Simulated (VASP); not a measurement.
# InHSBrF: constrained RPA: how the levels kept from screening move one pair's Coulomb integrals

InHSBrF, molecule in box, 5 atoms in the cell. PBE, constrained RPA for the effective Coulomb interaction; PAW potentials F_GW, In_d_GW, S_GW, Br_GW, H_GW (PBE set).

Room added around the molecule (Å): 8; Target states: HOMO and LUMO; Empty bands asked for: 406; Cutoff of the response function (eV): 80.

## Input

INCAR.step1:
```
SYSTEM = InHSBrF
ENCUT = 490
PREC = Accurate
ISMEAR = -1
SIGMA = 0.02
LASPH = .True.
EDIFF = 1E-7
GGA = PE
ALGO = Normal
NELM = 150
LWAVE = .True.
LCHARG = .False.
```

INCAR.step2, as INCAR.step1 but for:
```
- NELM = 150
+ NELM = 40
+ NELMIN = 12
+ NBANDS = 423
+ LOPTICS = .True.
```

INCAR.step3:
```
SYSTEM = InHSBrF
ENCUT = 490
PREC = Accurate
ISMEAR = -1
SIGMA = 0.02
LASPH = .True.
GGA = PE
ALGO = CRPA
NBANDS = 424
ENCUTGW = 80
PRECFOCK = Fast
LOCALIZED_BASIS = BLOCH
LWAVE = .False.
LCHARG = .False.
NTARGET_STATES = 17 18
```

INCAR.step4, as INCAR.step3 but for:
```
+ NCRPA_BANDS = 17 18
```

INCAR.step5 to INCAR.step6 change the same tag again: NCRPA_BANDS = 16 17 18 19, 15 16 17 18 19 20.

KPOINTS:
```
k-points
0
Gamma
  1 1 1
```

POSCAR:
```
InHSBrF
1.0
   10.4800000000      0.0000000000      0.0000000000
    0.0000000000     11.0600000000      0.0000000000
    0.0000000000      0.0000000000     11.6600000000
F In S Br H
1 1 1 1 1
Direct
    0.3817414100      0.4097378000      0.6569854200
    0.4590696500      0.4703164600      0.5176458000
    0.5959398800      0.6380651000      0.5319682700
    0.4017318700      0.3618083100      0.3430145800
    0.6182585900      0.6381916900      0.4183833600
```

Commands (each step's output is kept before the next begins):
```
cat potpaw_PBE.64/F_GW/POTCAR potpaw_PBE.64/In_d_GW/POTCAR potpaw_PBE.64/S_GW/POTCAR potpaw_PBE.64/Br_GW/POTCAR potpaw_PBE.64/H_GW/POTCAR > POTCAR
cp INCAR.step1 INCAR
mpirun -np 4 vasp_std > vasp.out
cp INCAR.step2 INCAR
mpirun -np 4 vasp_std > vasp.out
cp INCAR.step3 INCAR
mpirun -np 4 vasp_std > vasp.out
rm WFULL*.tmp
cp INCAR.step4 INCAR
mpirun -np 4 vasp_std > vasp.out
rm WFULL*.tmp
cp INCAR.step5 INCAR
mpirun -np 4 vasp_std > vasp.out
rm WFULL*.tmp
cp INCAR.step6 INCAR
mpirun -np 4 vasp_std > vasp.out
```

## Result

- Smallest screened Coulomb mean in the table (eV): 5.94
- Largest (eV): 6.03

The same integrals with different levels kept from screening:

| Transitions left out of the screening | Number of target states | Screened Coulomb mean (eV) | Screened exchange between states (eV) | Bare exchange between states (eV) |
|---|---|---|---|---|
| nothing | 2 | 5.94 | 0.12 | 0.18 |
| HOMO and LUMO (bands 17 to 18) | 2 | 5.94 | 0.14 | 0.18 |
| HOMO-1 to LUMO+1 (bands 16 to 19) | 2 | 6.03 | 0.14 | 0.18 |
| HOMO-2 to LUMO+2 (bands 15 to 20) | 2 | 6.03 | 0.14 | 0.18 |

Target levels:

| Band | Energy (eV) | Occupation |
|---|---|---|
| 17 | -6.53 | 1.00 |
| 18 | -2.91 | 0.00 |

VASP 6.6.1 took 598 s on 4 cores (Intel Xeon Platinum 8259CL @ 2.50GHz (Skylake/Cascade Lake)), a shared host.
